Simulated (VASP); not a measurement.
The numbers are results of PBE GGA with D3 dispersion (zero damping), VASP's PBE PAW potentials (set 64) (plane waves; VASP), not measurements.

Input for VASP

### INCAR
```
# general
SYSTEM  = GdN
PREC    = Accurate
ENCUT   = 520
LREAL   = .FALSE.
LASPH   = .TRUE.

# electronic loop
EDIFF   = 1E-7
NELM    = 100
ALGO    = Normal
LMAXMIX = 6

# smearing
ISMEAR  = 1
SIGMA   = 0.1

# functional
GGA     = PE
IVDW    = 11

# ions
ISIF    = 2

# output
LWAVE   = .FALSE.
LCHARG  = .FALSE.
```

File KPOINTS:
```
Automatic mesh
0
Gamma
13 13 13
0 0 0
```

File POSCAR:
```
GdN
1
    0.0000000000     2.4445944909     2.4445944909
    2.4445944909     0.0000000000     2.4445944909
    2.4445944909     2.4445944909     0.0000000000
Gd N
1 1
Direct
  0.0000000000   0.0000000000   0.0000000000
  0.5000000000   0.5000000000   0.5000000000
```

POTCAR, in this order: Gd_3 N (PBE.64 set). Program: vasp_std.

Output

**OSZICAR**
```
       N       E                     dE             d eps       ncg     rms          rms(c)
DAV:   1     0.482553524374E+02    0.48255E+02   -0.69679E+03  1856   0.119E+03
DAV:   2    -0.155864664141E+02   -0.63842E+02   -0.59866E+02  2513   0.244E+02
DAV:   3    -0.184155282372E+02   -0.28291E+01   -0.27976E+01  2411   0.429E+01
DAV:   4    -0.184521541728E+02   -0.36626E-01   -0.36548E-01  2321   0.456E+00
DAV:   5    -0.184528075333E+02   -0.65336E-03   -0.65320E-03  2443   0.481E-01    0.300E+01
DAV:   6    -0.162824615627E+02    0.21703E+01   -0.18748E+01  2157   0.272E+01    0.269E+01
DAV:   7    -0.161171954561E+02    0.16527E+00   -0.13712E+00  2152   0.791E+00    0.182E+01
DAV:   8    -0.161208773300E+02   -0.36819E-02   -0.11118E-01  2081   0.345E+00    0.540E+00
DAV:   9    -0.161163360832E+02    0.45412E-02   -0.19211E-02  2277   0.991E-01    0.408E-01
DAV:  10    -0.161164986605E+02   -0.16258E-03   -0.60878E-04  2352   0.240E-01    0.222E-01
DAV:  11    -0.161165024141E+02   -0.37536E-05   -0.22482E-05  2496   0.513E-02    0.248E-02
DAV:  12    -0.161165024908E+02   -0.76639E-07   -0.20440E-06  2328   0.155E-02    0.420E-03
DAV:  13    -0.161165025239E+02   -0.33128E-07   -0.10170E-07  1761   0.312E-03
   1 F= -.16740318E+02 E0= -.16740333E+02  d E =0.447767E-04
```

OUTCAR:
```
------------------------ aborting loop because EDIFF is reached ----------------------------------------
 Edisp (eV)   -0.62382
  FORCE on cell =-STRESS in cart. coord.  units (eV):
  Direction    XX          YY          ZZ          XY          YZ          ZX
  --------------------------------------------------------------------------------------
  Total       0.95171     0.95171     0.95171     0.00000     0.00000    -0.00000
  in kB      52.18710    52.18710    52.18710     0.00000     0.00000    -0.00000
  external pressure =       52.19 kB  Pullay stress =        0.00 kB
  volume of cell :       29.22
      direct lattice vectors                 reciprocal lattice vectors
     0.000000000  2.444594491  2.444594491    -0.204532900  0.204532900  0.204532900
     2.444594491  0.000000000  2.444594491     0.204532900 -0.204532900  0.204532900
     2.444594491  2.444594491  0.000000000     0.204532900  0.204532900 -0.204532900
 POSITION                                       TOTAL-FORCE (eV/Angst)
 -----------------------------------------------------------------------------------
      0.00000      0.00000      0.00000         0.000000     -0.000000      0.000000
      2.44459      2.44459      2.44459        -0.000000      0.000000     -0.000000
 -----------------------------------------------------------------------------------
    total drift:                                0.000000      0.000000      0.000000
  FREE ENERGIE OF THE ION-ELECTRON SYSTEM (eV)
  ---------------------------------------------------
  free  energy   TOTEN  =       -16.7403179091 eV

  energy  without entropy=      -16.7403626857  energy(sigma->0) =      -16.74033283
```
(Selected blocks of OUTCAR.)

The 4f electrons are frozen in the core of the lanthanide potential, so 4f levels, which can set the real gap, and their magnetism are missing.

The compound is GdN in the rock salt structure. This cell is one point of a volume scan, at 0.97 of the reference volume.
